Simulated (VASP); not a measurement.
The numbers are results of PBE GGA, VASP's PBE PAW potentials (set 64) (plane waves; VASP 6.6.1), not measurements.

VASP ran on this input.

**INCAR**
```
SYSTEM = Li2O
PREC = Accurate
ENCUT = 600
EDIFF = 1E-7
NELM = 100
ALGO = Normal
LREAL = .FALSE.
LASPH = .TRUE.
ISMEAR = 0
SIGMA = 0.05
GGA = PE
LWAVE = .FALSE.
LCHARG = .FALSE.
ISIF = 2
```

### KPOINTS
```
Automatic
0
Gamma
 10 10 10
```

**POSCAR**
```
Li2O
1.0
  0.0000000000   2.3118198071   2.2655834109
  2.3118198071   0.0000000000   2.2655834109
  2.3118198071   2.3118198071   0.0000000000
Li O
2 1
Direct
  0.2500000000   0.2500000000   0.2500000000
  0.7500000000   0.7500000000   0.7500000000
  0.0000000000   0.0000000000   1.0000000000
```

POTCAR, in this order: Li_sv O (PBE.64 set). Program: vasp_std.

Output

**OUTCAR**
```
 ion  position               nearest neighbor table
   1  0.250  0.250  0.250-   3 1.99   3 1.99   3 1.99   3 1.99   2 2.27   2 2.27   2 2.31   2 2.31
                             2 2.31   2 2.31
   2  0.750  0.750  0.750-   3 1.99   3 1.99   3 1.99   3 1.99   1 2.27   1 2.27   1 2.31   1 2.31
                             1 2.31   1 2.31
   3  0.000  0.000  0.000-   2 1.99   1 1.99   2 1.99   1 1.99   2 1.99   2 1.99   1 1.99   1 1.99
  LATTYP: Found a body centered tetragonal cell.
 ALAT       =     3.2694069250
 C/A-ratio  =     1.3859292911
 Subroutine PRICEL returns:
 Original cell was already a primitive cell.
 Subroutine GETGRP returns: Found 16 space group operations
The static configuration has the point symmetry D_4h.
The dynamic configuration has the point symmetry D_4h.
 Subroutine INISYM returns: Found 16 space group operations
 Subroutine IBZKPT returns following result:
 Found    102 irreducible k-points:

 Following reciprocal coordinates:
            Coordinates               Weight
  0.000000  0.000000  0.000000      1.000000
  0.100000  0.000000  0.000000      8.000000
  0.200000  0.000000  0.000000      8.000000
  0.300000  0.000000  0.000000      8.000000
  0.400000  0.000000  0.000000      8.000000
  0.500000  0.000000  0.000000      4.000000
  0.100000  0.100000  0.000000      2.000000
  0.200000  0.100000  0.000000      8.000000
  0.300000  0.100000  0.000000      8.000000
  0.400000  0.100000  0.000000      8.000000
  0.500000  0.100000  0.000000      8.000000
 -0.400000  0.100000  0.000000      8.000000
 -0.300000  0.100000  0.000000      8.000000
 -0.200000  0.100000  0.000000      8.000000
 -0.100000  0.100000  0.000000      4.000000
  0.200000  0.200000  0.000000      2.000000
  0.300000  0.200000  0.000000      8.000000
  0.400000  0.200000  0.000000      8.000000
  0.500000  0.200000  0.000000      8.000000
 -0.400000  0.200000  0.000000      8.000000
...
```

**OSZICAR**
```
       N       E                     dE             d eps       ncg     rms          rms(c)
DAV:   1     0.454964045424E+02    0.45496E+02   -0.68142E+03  2040   0.143E+03
DAV:   2    -0.110981361986E+02   -0.56595E+02   -0.54168E+02  2400   0.250E+02
DAV:   3    -0.160624598008E+02   -0.49643E+01   -0.49474E+01  3668   0.636E+01
DAV:   4    -0.161216912027E+02   -0.59231E-01   -0.59182E-01  2700   0.787E+00
DAV:   5    -0.161220384293E+02   -0.34723E-03   -0.34721E-03  3032   0.540E-01    0.749E+00
DAV:   6    -0.143736983156E+02    0.17483E+01   -0.96119E+00  2052   0.199E+01    0.285E+00
DAV:   7    -0.143432526150E+02    0.30446E-01   -0.22312E-01  2352   0.410E+00    0.148E+00
DAV:   8    -0.143431071343E+02    0.14548E-03   -0.59375E-02  2422   0.308E+00    0.359E-01
DAV:   9    -0.143419746725E+02    0.11325E-02   -0.74283E-03  2694   0.807E-01    0.109E-01
DAV:  10    -0.143424528229E+02   -0.47815E-03   -0.97565E-04  2244   0.262E-01    0.506E-02
DAV:  11    -0.143424355003E+02    0.17323E-04   -0.43022E-05  2714   0.858E-02    0.110E-02
DAV:  12    -0.143424373387E+02   -0.18384E-05   -0.54701E-06  2466   0.242E-02    0.243E-03
DAV:  13    -0.143424374872E+02   -0.14847E-06   -0.74966E-07  2566   0.907E-03    0.946E-04
DAV:  14    -0.143424374357E+02    0.51514E-07   -0.28198E-08  1568   0.211E-03
   1 F= -.14342437E+02 E0= -.14342437E+02  d E =-.153030E-11
```

File OUTCAR:
```
------------------------ aborting loop because EDIFF is reached ----------------------------------------
  FORCE on cell =-STRESS in cart. coord.  units (eV):
  Direction    XX          YY          ZZ          XY          YZ          ZX
  --------------------------------------------------------------------------------------
  Total        0.0401392      0.0401392      0.6054802      0.0000000      0.0000000     -0.0000000
  in kB        2.6555902      2.6555902     40.0582991      0.0000000      0.0000000     -0.0000000
  external PRESSURE =      15.1231598 kB  Pullay stress =       0.0000000 kB
  volume of cell :       24.22
      direct lattice vectors                 reciprocal lattice vectors
     0.000000000  2.311819807  2.265583411    -0.216279832  0.216279832  0.220693706
     2.311819807  0.000000000  2.265583411     0.216279832 -0.216279832  0.220693706
     2.311819807  2.311819807  0.000000000     0.216279832  0.216279832 -0.220693706
 POSITION                                       TOTAL-FORCE (eV/Angst)
 -----------------------------------------------------------------------------------
      1.15591      1.15591      1.13279        -0.000000     -0.000000      0.000000
      3.46773      3.46773      3.39838         0.000000      0.000000      0.000000
      0.00000      0.00000      0.00000         0.000000     -0.000000     -0.000000
 -----------------------------------------------------------------------------------
    total drift:                                0.000000      0.000000      0.000000
  FREE ENERGIE OF THE ION-ELECTRON SYSTEM (eV)
  ---------------------------------------------------
  free  energy   TOTEN  =       -14.3424374357 eV

  energy  without entropy=      -14.3424374357  energy(sigma->0) =      -14.34243744
```
(Selected blocks of OUTCAR.)

The compound is Li2O in the antifluorite structure. This cell was strained or had an atom moved on purpose.
